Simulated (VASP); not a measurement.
# Fe4Mo3 in VASP: single point with PBE

Aim: the single point of Fe4Mo3 with PBE.

Program: VASP 6.6.1. These are calculated values, not measurements. Logs are shortened: lines on timing, memory, paths and dates and some standing lists are left out, and cuts for length are marked.

## Step 1: The cell of the first run

The cell holds a slab with vacuum, 7 atoms: a = 3.147 Å, b = 3.147 Å, c = 21.288 Å, α = 90.00°, β = 90.00°, γ = 90.00°.

## Step 2: Single point, PBE, collinear spin, antiferromagnetic start

INCAR

```
SYSTEM = Fe4Mo3
PREC = Accurate ; ENCUT = 520
EDIFF = 1E-6 ; ISMEAR = -1
SIGMA = 0.05 ; LREAL = .FALSE.
LASPH = .TRUE. ; NELM = 150
ALGO = Normal ; ISIF = 2
LWAVE = .FALSE. ; LCHARG = .FALSE.
ISPIN = 2 ; MAGMOM = 2.6 2.6 -2.6 -2.6 0 0 0
LORBIT = 11 ; LMAXMIX = 4
GGA = PE ; NBANDS = 50
KPAR = 4
```

KPOINTS

```
regular mesh
0
G
  19 19 1
  0 0 0
```

POSCAR

```
Fe4Mo3
1.0
    3.1468300000      0.0000000000      0.0000000000
    0.0000000000      3.1468300000      0.0000000000
    0.0000000000      0.0000000000     21.2884560000
Fe Mo
4 3
Direct
    0.0000000000      0.0000000000      0.3053300000
    0.5000000000      0.5000000000      0.3612010000
    0.5000000000      0.5000000000      0.6387990000
    0.0000000000      0.0000000000      0.6946700000
    0.0000000000      0.0000000000      0.4260910000
    0.5000000000      0.5000000000      0.5000000000
    0.0000000000      0.0000000000      0.5739090000
```

Potentials or basis: VASP PAW PBE potentials, release 64 (Fe, Mo_sv).

On the command line:

```bash
cat potpaw_PBE.64/Fe/POTCAR potpaw_PBE.64/Mo_sv/POTCAR > POTCAR
mpirun -np 4 vasp_std > vasp.out
```

OUTCAR:

```text
SYSTEM = Fe4Mo3
   PREC = Accurate
   ENCUT = 520
   EDIFF = 1E-6
   ISMEAR = -1
   LREAL = .FALSE.
   LASPH = .TRUE.
   NELM = 150
   ISIF = 2
   ISPIN = 2
   LORBIT = 11
   GGA = PE

 ion  position               nearest neighbor table
   1  0.000  0.000  0.305-   2 2.52   2 2.52   2 2.52   2 2.52   5 2.57
   2  0.500  0.500  0.361-   1 2.52   1 2.52   1 2.52   1 2.52   5 2.62   5 2.62   5 2.62   5 2.62
                             6 2.95
   3  0.500  0.500  0.639-   4 2.52   4 2.52   4 2.52   4 2.52   7 2.62   7 2.62   7 2.62   7 2.62
                             6 2.95
   4  0.000  0.000  0.695-   3 2.52   3 2.52   3 2.52   3 2.52   7 2.57
   5  0.000  0.000  0.426-   1 2.57   2 2.62   2 2.62   2 2.62   2 2.62   6 2.73   6 2.73   6 2.73
                             6 2.73   7 3.15
   6  0.500  0.500  0.500-   5 2.73   7 2.73   5 2.73   7 2.73   5 2.73   7 2.73   5 2.73   7 2.73
                             2 2.95   3 2.95
   7  0.000  0.000  0.574-   4 2.57   3 2.62   3 2.62   3 2.62   3 2.62   6 2.73   6 2.73   6 2.73
                             6 2.73   5 3.15

  LATTYP: Found a simple tetragonal cell.
 ALAT       =     3.1468300000
 C/A-ratio  =     6.7650480007

  Lattice vectors:

 A1 = (   3.1468300000,   0.0000000000,   0.0000000000)
 A2 = (   0.0000000000,   3.1468300000,   0.0000000000)
 A3 = (   0.0000000000,   0.0000000000,  21.2884560000)

Analysis of symmetry for initial positions (statically):
=====================================================================
 Subroutine PRICEL returns:
 Original cell was already a primitive cell.

 Routine SETGRP: Setting up the symmetry group for a
 simple tetragonal supercell.

 Subroutine GETGRP returns: Found 16 space group operations
 (whereof 16 operations were pure point group operations)
 out of a pool of 16 trial point group operations.

The static configuration has the point symmetry D_4h.

Analysis of symmetry for dynamics (positions and initial velocities):
=====================================================================
 Subroutine PRICEL returns:
 Original cell was already a primitive cell.

 Routine SETGRP: Setting up the symmetry group for a
 simple tetragonal supercell.

 Subroutine GETGRP returns: Found 16 space group operations
 (whereof 16 operations were pure point group operations)
 out of a pool of 16 trial point group operations.

The dynamic configuration has the point symmetry D_4h.

Analysis of structural, dynamic, and magnetic symmetry:
=====================================================================
 Subroutine PRICEL returns:
 Original cell was already a primitive cell.

 Routine SETGRP: Setting up the symmetry group for a
 simple tetragonal supercell.

 Subroutine GETGRP returns: Found 16 space group operations
 (whereof 16 operations were pure point group operations)
 out of a pool of 16 trial point group operations.

The overall configuration has the point symmetry D_4h.

 Subroutine INISYM returns: Found 16 space group operations
 (whereof 16 operations are pure point group operations),
 and found     1 'primitive' translations

----------------------------------------------------------------------------------------

                                     Primitive cell

  volume of cell :     210.8098

  direct lattice vectors                    reciprocal lattice vectors
     3.146830000  0.000000000  0.000000000     0.317780115  0.000000000  0.000000000
     0.000000000  3.146830000  0.000000000     0.000000000  0.317780115  0.000000000
     0.000000000  0.000000000 21.288456000     0.000000000  0.000000000  0.046973815

  length of vectors
     3.146830000  3.146830000 21.288456000     0.317780115  0.317780115  0.046973815

  position of ions in fractional coordinates (direct lattice)
     0.000000000  0.000000000  0.305330000
     0.500000000  0.500000000  0.361201000
     0.500000000  0.500000000  0.638799000
     0.000000000  0.000000000  0.694670000
     0.000000000  0.000000000  0.426091000
     0.500000000  0.500000000  0.500000000
     0.000000000  0.000000000  0.573909000

  ion indices of the primitive-cell ions
   primitive index   ion index
                 1           1
                 2           2
                 3           3
                 4           4
                 5           5
[... 59 lines left out ...]
   dimension x,y,z NGX =    24 NGY =   24 NGZ =  160
   dimension x,y,z NGXF=    48 NGYF=   48 NGZF=  320
   ions per type =               4   3
   NGX,Y,Z   is equivalent  to a cutoff of  12.68, 12.68, 12.49 a.u.
   NGXF,Y,Z  is equivalent  to a cutoff of  25.36, 25.36, 24.99 a.u.
 SYSTEM =  Fe4Mo3
   PREC   = accura    normal or accurate (medium, high low for compatibility)
   ISTART =      0    job   : 0-new  1-cont  2-samecut
   ICHARG =      2    charge: 1-file 2-atom 10-const
   ISPIN  =      2    spin polarized calculation?
   LNONCOLLINEAR =      F non collinear calculations
   LSORBIT =      F    spin-orbit coupling
   LASPH  =      T    aspherical Exc in radial PAW
   ENCUT  =  520.0 eV  38.22 Ry    6.18 a.u.   5.85  5.85 39.58*2*pi/ulx,y,z
   NELM   =    150;   NELMIN=  2; NELMDL= -5     # of ELM steps
   EDIFF  = 0.1E-05   stopping-criterion for ELM
   LREAL  =      F    real-space projection
   EDIFFG = 0.1E-04   stopping-criterion for IOM
   NSW    =      0    number of steps for IOM
   IBRION =     -1    ionic relax: 0-MD 1-quasi-New 2-CG
   NFREE  =      0    steps in history (QN), initial steepest desc. (CG)
   ISIF   =      2    stress and relaxation
   ISYM   =      2    0-nonsym 1-usesym 2-fastsym
   POTIM  = 0.5000    time-step for ionic-motion
   TEBEG  =    0.0;   TEEND  =   0.0 temperature during run
   PSTRESS=    0.0 pullay stress
   NELECT =      74.0000    total number of electrons
   NUPDOWN=      -1.0000    fix difference up-down
   EMIN   =  10.00;   EMAX   =-10.00  energy-range for DOS
   EFERMI =   0.00;   METHOD = LEGACY
   ISMEAR =    -1;   SIGMA  =   0.05  broadening in eV -4-tet -1-fermi 0-gaus
   EFERMI_NEDOS =   21; number of points for ismear=-14 and -15
   IALGO  =     38    algorithm
   IMIX   =      4    mixing-type and parameters
     AMIX     =   0.40;   BMIX     =  1.00
     AMIX_MAG =   1.60;   BMIX_MAG =  1.00
  volume/ion in A,a.u.               =      30.12       203.23
  Fermi-wavevector in a.u.,A,eV,Ry     =   1.154840  2.182331 18.145485  1.333655
  Thomas-Fermi vector in A             =   2.291473
   LORBIT       =     11    0 simple, 1 ext, 2 COOP (PROOUT), +10 PAW based schemes
   GGA     = PE    functional components
   LHFCALC =     F    Hartree Fock is set to
   AEXX    =    0.0000 exact exchange contribution
   IVDW    =     0    specifies the selected vdW correction
   LEPSILON=     F    determine dielectric tensor
   LRPA    =     F    only Hartree local field effects (RPA)
 spin polarized calculation
  energy-cutoff  :      520.00
  volume of cell :      210.81
 maximum number of plane-waves:      5738
 NGX is ok and might be reduce to    24
   NGX = 11   NGY = 11   NGZ = 79

 number of electron      74.0000008 magnetization       0.0000000

 number of electron      74.0000008 magnetization      -0.0000000

 Free energy of the ion-electron system (eV)
  ---------------------------------------------------
  ext. energy  EPLUGINS =         0.00000000
  ---------------------------------------------------
  free energy    TOTEN  =       -62.10766032 eV

  energy without entropy =      -62.03369146  energy(sigma->0) =      -62.07067589

 E-fermi :   2.0760     XC(G=0):  -6.9049

 val. band max:        2.0754159997   @ k =   0.1579   0.1579   0.0000
 cond. band min:       2.0825670298   @ k =   0.3158   0.0526   0.0000
 fundamental gap:      0.0071510302
 Fermi energy:         2.0759910803

 spin component 1

 k-point     1 :       0.0000    0.0000    0.0000
  band No.  band energies     occupation
      1     -59.0434      1.00000
      2     -58.9180      1.00000
      3     -58.6252      1.00000
      4     -33.2721      1.00000
      5     -33.1711      1.00000
      6     -33.1711      1.00000
[... 1237 lines left out ...]
     48       4.1381      0.00000
     49       4.3343      0.00000

 [... further k-points ...]

 spin component 2

 k-point     1 :       0.0000    0.0000    0.0000
  band No.  band energies     occupation
      1     -59.0434      1.00000
      2     -58.9180      1.00000
      3     -58.6252      1.00000
      4     -33.2721      1.00000
      5     -33.1711      1.00000
      6     -33.1711      1.00000
[... 1237 lines left out ...]
     48       4.1381      0.00000
     49       4.3343      0.00000

 [... further k-points ...]

 [bands above 49 left out]

------------------------ aborting loop because EDIFF is reached ----------------------------------------

  FORCE on cell =-STRESS in cart. coord.  units (eV):
  Direction    XX          YY          ZZ          XY          YZ          ZX
  --------------------------------------------------------------------------------------
  -------------------------------------------------------------------------------------
  Total       -6.1425372     -6.1425372      1.1185506      0.0000000      0.0000000      0.0000000
  in kB      -46.6839558    -46.6839558      8.5011069      0.0000000      0.0000000      0.0000000
  external PRESSURE =     -28.2889349 kB  Pullay stress =       0.0000000 kB

 VOLUME and BASIS-vectors are now :
 -----------------------------------------------------------------------------
  energy-cutoff  :      520.00
  volume of cell :      210.81
      direct lattice vectors                 reciprocal lattice vectors
     3.146830000  0.000000000  0.000000000     0.317780115  0.000000000  0.000000000
     0.000000000  3.146830000  0.000000000     0.000000000  0.317780115  0.000000000
     0.000000000  0.000000000 21.288456000     0.000000000  0.000000000  0.046973815

 POSITION                                       TOTAL-FORCE (eV/Angst)
 -----------------------------------------------------------------------------------
      0.00000      0.00000      6.50000        -0.000000     -0.000000      0.019080
      1.57342      1.57342      7.68941         0.000000      0.000000     -0.378168
      1.57342      1.57342     13.59904         0.000000      0.000000      0.378168
      0.00000      0.00000     14.78845         0.000000     -0.000000     -0.019080
      0.00000      0.00000      9.07082        -0.000000      0.000000      0.298003
      1.57342      1.57342     10.64423         0.000000     -0.000000     -0.000000
      0.00000      0.00000     12.21764         0.000000     -0.000000     -0.298003
 -----------------------------------------------------------------------------------
    total drift:                                0.000000      0.000000     -0.000000

  FREE ENERGIE OF THE ION-ELECTRON SYSTEM (eV)
  ---------------------------------------------------
  free  energy   TOTEN  =       -62.1076603156 eV

  energy  without entropy=      -62.0336914582  energy(sigma->0) =      -62.07067589

 total charge

# of ion       s       p       d       tot
------------------------------------------
    1        0.450   0.290   6.143   6.883
    2        0.480   0.474   6.243   7.198
    3        0.480   0.474   6.243   7.198
    4        0.450   0.290   6.143   6.883
    5        2.375   6.199   3.880  12.454
    6        2.386   6.197   3.948  12.530
    7        2.375   6.199   3.880  12.454
--------------------------------------------------
tot          8.997  20.124  36.480  65.601

 magnetization (x)

# of ion       s       p       d       tot
------------------------------------------
    1        0.015  -0.018   2.855   2.852
    2        0.007  -0.017   1.953   1.943
    3       -0.007   0.017  -1.953  -1.943
    4       -0.015   0.018  -2.855  -2.852
    5       -0.009  -0.016  -0.154  -0.178
    6        0.000   0.000   0.000   0.000
    7        0.009   0.016   0.154   0.178
--------------------------------------------------
tot          0.000   0.000   0.000   0.000
```

Run time: 9.6 min. Hardware: 4 MPI ranks of AMD EPYC 9R45 (Zen 5), shared host; peak memory 0.89 GiB.

Results:

* Free energy: -62.1077 eV
* Largest force: 0.378 eV/Å
* Band gap on the k mesh: zero (filled and empty bands overlap)
* Net moment: 0.00 μB per cell
* Site moments: Fe +2.85, +1.94, -1.94, -2.85; Mo -0.18, +0.00, +0.18 μB
* Valence electrons inside the program's atomic spheres: Fe 6.88, 7.20 (each value once); Mo 12.45, 12.53 (each value once)

Forces on the atoms (eV/Å):
```
Fe   0.000  0.000  0.019
Fe   0.000  0.000 -0.378
Fe   0.000  0.000  0.378
Fe   0.000  0.000 -0.019
Mo   0.000  0.000  0.298
Mo   0.000  0.000  0.000
Mo   0.000  0.000 -0.298
```
